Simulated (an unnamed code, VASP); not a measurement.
# Pt (320): VASP beside the unnamed code

One calculation is typed for both programs; each brings its own data sets. How far apart do they land? The structure shown is the start of the unnamed-code relaxation below; VASP solves that cell, so the two are compared at the walk's first step.

Method: plane waves, with VASP 6.6.1 beside it; PBE, in the unnamed code.

## 1. The structure

The cell holds 24 atoms: 24 Pt. Cell: a = 3.970 Å, b = 7.426 Å, c = 28.661 Å, α = 90.0°, β = 90.0°, γ = 105.5°. Vacuum lies along c.

## 2. The unnamed code: relaxation, PBE

The unnamed code runs on its default PAW (the set named soft_2) files.

The two programs are compared at the cell with which this relaxation starts, whose forces are those of its first step.

File input.yaml:

```yaml
crystal:
  lattice:
    - [3.9695947145, 0.0, 0.0]
    - [-1.9847973572, 7.1562886429, 0.0]
    - [0.0, 0.0, 28.6611260605]
  atoms:
    - { symbol: Pt, position: [0.6923076923, 0.3846153846, 0.2791237156] }
    - { symbol: Pt, position: [0.8846153846, 0.7692307692, 0.2983303491] }
    - { symbol: Pt, position: [0.0769230769, 0.1538461538, 0.3175369825] }
    - { symbol: Pt, position: [0.2692307692, 0.5384615385, 0.3367436159] }
    - { symbol: Pt, position: [0.4615384615, 0.9230769231, 0.3559502493] }
    - { symbol: Pt, position: [0.6538461538, 0.3076923077, 0.3751568827] }
    - { symbol: Pt, position: [0.8461538462, 0.6923076923, 0.3943635162] }
    - { symbol: Pt, position: [0.0384615385, 0.0769230769, 0.4135701496] }
    - { symbol: Pt, position: [0.2307692308, 0.4615384615, 0.4327767831] }
    - { symbol: Pt, position: [0.4230769231, 0.8461538462, 0.4519834164] }
    - { symbol: Pt, position: [0.6153846154, 0.2307692308, 0.4711900498] }
    - { symbol: Pt, position: [0.8076923077, 0.6153846154, 0.4903966833] }
    - { symbol: Pt, position: [0.0, 0.0, 0.5096033167] }
    - { symbol: Pt, position: [0.1923076923, 0.3846153846, 0.5288099502] }
    - { symbol: Pt, position: [0.3846153846, 0.7692307692, 0.5480165836] }
    - { symbol: Pt, position: [0.5769230769, 0.1538461538, 0.5672232169] }
    - { symbol: Pt, position: [0.7692307692, 0.5384615385, 0.5864298504] }
    - { symbol: Pt, position: [0.9615384615, 0.9230769231, 0.6056364838] }
    - { symbol: Pt, position: [0.1538461538, 0.3076923077, 0.6248431173] }
    - { symbol: Pt, position: [0.3461538462, 0.6923076923, 0.6440497507] }
    - { symbol: Pt, position: [0.5384615385, 0.0769230769, 0.6632563841] }
    - { symbol: Pt, position: [0.7307692308, 0.4615384615, 0.6824630175] }
    - { symbol: Pt, position: [0.9230769231, 0.8461538462, 0.7016696509] }
    - { symbol: Pt, position: [0.1153846154, 0.2307692308, 0.7208762844] }
hamiltonian:
  xc: pbe
kpoints:
  mp_grid: { grid: [10, 10, 1] }
scf:
  occupations: { method: methfessel_paxton, width: 0.1 }
  convergence: { dr2_threshold: 1.0e-09 }
efield:
  axis: 3
  dipole_correction: true
relax:
  f_tol: 0.01
  max_steps: 40
  constraints: [{ sites: [11, 12] }]
output:
  write_potential: true
  write_density: true
  volumetric_format: npy
```

Launch:

```bash
$ dft run input.yaml --threads 8 --pin off --max-ram 24576MiB --backend cpu --events-out ev --progress --plain --runs-dir out
```

Numbers of over 12 decimals in the logs are rounded to 6 here.

The program printed:

```text
Engine: dft, x86_64-unknown-linux-gnu
Pseudopotentials: kind: paw
Pseudopotential: Pt, paw, valence charge 18, recommended cutoff 420 eV (normal), Pt.paw
Functional definition: PBE
  parameter kappa = 0.804
  parameter beta = 0.066725
  exchange = pbe_x(kappa = kappa, mu = beta*pi^2/3)
  correlation = pbe_c(beta = beta)
Crystal: 24 atoms, lattice volume = 814.193 Å³
Basis set: ecut = 420 eV, 15971 PW (Γ), exchange–correlation on 54×100×384 points (8 copies of the dense FFT grid, shifted against one another)
Bands: 260, of which v1, the nominal top of the filled ones, is band 216 counted from 1 (215 counted from 0)
Symmetry: 2 space group operations
k-points: 31 of 100 (time reversal used)
Non-local potential: Pt, projectors of the file, l = 0: 3, l = 1: 2, l = 2: 2, l = 3: 1
PAW form: soft (Blöchl's): semilocal exchange-correlation on the pseudo side does not see the compensation charge
PAW one-centre angular grid: Pt, 590 points (default); XC on 64 Gauss nodes
Initial density: superposition of atomic densities (neutral atoms: chi_scale 0, normalization atom), corrected by the library's trained network
Initial wavefunctions: pseudopotential atomic-orbital guess
Functional: x = pbe(κ = 0.804, μ = 0.219515), c = pbe(β = 0.066725)
SCF iter   1: F=—  HF=-300545.348993 eV  |F-HF|=—  |Δ(HF+E_count)|=         —  Δρ=1.71e-2  dr2=3.56e1  ethr=1.77e-3  p=0.000 e·Å  D=1.50e-13 V/Å  ΔV_dip=-0.00 eV  dr2_dipole=1.62e-7  V_vac-E_F(+/−)=4.82/4.82 eV  ⟨swp⟩=7.5  Hψ=33524  notcnv=0  defer=397
efield: sawtooth ramp at fractional position 0.9500 (placed from the atoms, in the widest stretch of the axis that holds none; the zero of the levels goes with the place), width 0.1000; the density the first Hamiltonian is built on has a dipole p = 0.000 e·Å; the dipole correction subtracts the counter field D = 1.50e-13 V/Å, which shifts the + side's vacuum level by -0.00 eV against the − side's; the planar-averaged density in the ramp window peaks in size at 1.0e-5 e/Å³
preconditioner: auto → LDOS  [metal: Δε(μ)=0.002 eV  Ē_g=7.171 eV  σ=0.100 eV  W_gap=0.02  n_scr=214 (ndim 8)  ℏωp=20.2 eV  f_vac=0.490  D(μ)=54.33/eV (n_scr^D=554)  β→1.0]
SCF iter   2: F=—  HF=-300544.941585 eV  |F-HF|=—  |Δ(HF+E_count)|=   4.07e-1  S|Δr|=    0.00e0  Δρ=5.63e-3  dr2=1.43e0  ethr=1.77e-3  p=0.000 e·Å  D=1.18e-5 V/Å  ΔV_dip=-0.00 eV  dr2_dipole=2.03e-7  V_vac-E_F(+/−)=5.24/5.24 eV  ⟨swp⟩=1.2  Hψ=9274  notcnv=0  defer=647
SCF iter   3: F=—  HF=-300544.945149 eV  |F-HF|=—  |Δ(HF+E_count)|=   3.56e-3  S|Δr|=    0.00e0  Δρ=2.86e-3  dr2=2.30e-1  ethr=3.31e-4  p=-0.000 e·Å  D=-3.33e-5 V/Å  ΔV_dip=0.00 eV  dr2_dipole=9.89e-9  V_vac-E_F(+/−)=5.16/5.16 eV  ⟨swp⟩=2.0  Hψ=8582  notcnv=0  defer=784
SCF iter   4: F=—  HF=-300544.922355 eV  |F-HF|=—  |Δ(HF+E_count)|=   2.28e-2  S|Δr|=    0.00e0  Δρ=6.30e-4  dr2=8.07e-3  ethr=5.33e-5  p=0.000 e·Å  D=1.02e-5 V/Å  ΔV_dip=-0.00 eV  dr2_dipole=1.04e-7  V_vac-E_F(+/−)=5.24/5.24 eV  ⟨swp⟩=2.0  Hψ=10419  notcnv=0  defer=784
SCF iter   5: F=—  HF=-300544.922099 eV  |F-HF|=—  |Δ(HF+E_count)|=   2.55e-4  S|Δr|=    0.00e0  Δρ=3.48e-4  dr2=2.12e-3  ethr=1.87e-6  p=-0.000 e·Å  D=-6.80e-6 V/Å  ΔV_dip=0.00 eV  dr2_dipole=1.16e-8  V_vac-E_F(+/−)=5.23/5.23 eV  ⟨swp⟩=2.9  Hψ=11443  notcnv=0  defer=784
SCF iter   6: F=—  HF=-300544.922009 eV  |F-HF|=—  |Δ(HF+E_count)|=   8.99e-5  S|Δr|=    0.00e0  Δρ=1.96e-4  dr2=7.83e-4  ethr=4.91e-7  p=0.000 e·Å  D=6.26e-7 V/Å  ΔV_dip=-0.00 eV  dr2_dipole=4.52e-8  V_vac-E_F(+/−)=5.23/5.23 eV  ⟨swp⟩=2.3  Hψ=9868  notcnv=0  defer=784
SCF iter   7: F=—  HF=-300544.921994 eV  |F-HF|=—  |Δ(HF+E_count)|=   1.57e-5  S|Δr|=    0.00e0  Δρ=8.47e-5  dr2=1.46e-4  ethr=1.81e-7  p=-0.000 e·Å  D=-1.47e-6 V/Å  ΔV_dip=0.00 eV  dr2_dipole=4.89e-8  V_vac-E_F(+/−)=5.23/5.23 eV  ⟨swp⟩=1.3  Hψ=7480  notcnv=0  defer=784
SCF iter   8: F=—  HF=-300544.922003 eV  |F-HF|=—  |Δ(HF+E_count)|=   9.43e-6  S|Δr|=    0.00e0  Δρ=1.98e-5  dr2=2.60e-5  ethr=3.37e-8  p=0.000 e·Å  D=5.29e-7 V/Å  ΔV_dip=-0.00 eV  dr2_dipole=1.66e-10  V_vac-E_F(+/−)=5.23/5.23 eV  ⟨swp⟩=2.0  Hψ=10477  notcnv=0  defer=784
SCF iter   9: F=—  HF=-300544.922436 eV  |F-HF|=—  |Δ(HF+E_count)|=   4.33e-4  S|Δr|=    0.00e0  Δρ=9.35e-6  dr2=2.19e-6  ethr=6.01e-9  p=-0.000 e·Å  D=-4.64e-7 V/Å  ΔV_dip=0.00 eV  dr2_dipole=7.48e-10  V_vac-E_F(+/−)=5.23/5.23 eV  ⟨swp⟩=1.7  Hψ=9178  notcnv=0  defer=641
SCF iter  10: F=—  HF=-300544.922436 eV  |F-HF|=—  |Δ(HF+E_count)|=   8.98e-8  S|Δr|=    0.00e0  Δρ=4.85e-6  dr2=6.33e-7  ethr=5.07e-10  p=0.000 e·Å  D=1.79e-7 V/Å  ΔV_dip=-0.00 eV  dr2_dipole=7.93e-11  V_vac-E_F(+/−)=5.23/5.23 eV  ⟨swp⟩=2.1  Hψ=10667  notcnv=0  defer=641
SCF iter  11: F=—  HF=-300544.922436 eV  |F-HF|=—  |Δ(HF+E_count)|=   4.16e-8  S|Δr|=    0.00e0  Δρ=2.77e-6  dr2=1.83e-7  ethr=1.47e-10  p=-0.000 e·Å  D=-3.85e-8 V/Å  ΔV_dip=0.00 eV  dr2_dipole=3.49e-12  V_vac-E_F(+/−)=5.23/5.23 eV  ⟨swp⟩=1.2  Hψ=7394  notcnv=0  defer=641
[...]
k-point 2: bands = [... 212 lower, 7.3159, 7.3427, 7.3544, 7.4171, 7.4663, 7.4916, 7.6153, 7.6972, ... 40 higher]
  k-point 30: bands = [... 212 lower, 7.1664, 7.2045, 7.2279, 7.2673, 7.3131, 7.3845, 7.4295, 7.5388, ... 40 higher]
--- Relaxed structure (6 steps of the walk, 5 accepted, 0 SCFs on fresh bases) ---
  F+E_penalty+E_count = -300545.62108676 eV   max|allowed force component| = 6.708e-3 eV/Å
  atoms:
    - { symbol: Pt, position: [0.692883, 0.385766, 0.287241] }
    - { symbol: Pt, position: [0.888389, 0.776779, 0.303784] }
    - { symbol: Pt, position: [0.079028, 0.158057, 0.314482] }
    - { symbol: Pt, position: [0.274519, 0.549039, 0.334389] }
    - { symbol: Pt, position: [0.469378, 0.938757, 0.352330] }
    - { symbol: Pt, position: [0.655657, 0.311314, 0.377625] }
    - { symbol: Pt, position: [0.846056, 0.692113, 0.395893] }
    - { symbol: Pt, position: [0.036680, 0.073361, 0.412530] }
    - { symbol: Pt, position: [0.231141, 0.462283, 0.434068] }
    - { symbol: Pt, position: [0.424364, 0.848727, 0.451743] }
    - { symbol: Pt, position: [0.615266, 0.230531, 0.470187] }
    - { symbol: Pt, position: [0.8076923077, 0.615385, 0.490397] }
    - { symbol: Pt, position: [0.0, 0.0, 0.5096033167] }
    - { symbol: Pt, position: [0.192427, 0.384853, 0.529813] }
    - { symbol: Pt, position: [0.383329, 0.766658, 0.548257] }
    - { symbol: Pt, position: [0.576551, 0.153102, 0.565932] }
    - { symbol: Pt, position: [0.771012, 0.542024, 0.587470] }
    - { symbol: Pt, position: [0.961636, 0.923272, 0.604107] }
    - { symbol: Pt, position: [0.152035, 0.304071, 0.622375] }
    - { symbol: Pt, position: [0.338314, 0.676628, 0.647670] }
    - { symbol: Pt, position: [0.533173, 0.066346, 0.665611] }
    - { symbol: Pt, position: [0.728664, 0.457328, 0.685518] }
    - { symbol: Pt, position: [0.919303, 0.838606, 0.696216] }
    - { symbol: Pt, position: [0.114809, 0.229618, 0.712759] }
```

Elapsed: 7.5 min, on 8 threads of Intel Xeon Platinum 8581C at 2.30GHz (Emerald Rapids), shared host; peak memory 9.2 GiB.

The column dr2 measures how far the density is from self-consistency, as an energy; F and HF (Harris–Foulkes) agree once it is small.

[end of part 1 of 2]

[Lines on the potential files, build, host, timing and source positions are cut from VASP's logs without a mark.]

[Logs are printed without paths, hosts, clocks, repeated set-up lines and the standing remarks that a program may print on its own settings, such as how far it seeks lower states.]

[Hosts, paths, dates, database ids (printed as entryN), source tags and the programs' standing remarks are cut or masked in the printed files.]

[VASP runs that did not converge can be left out without a line of their own.]
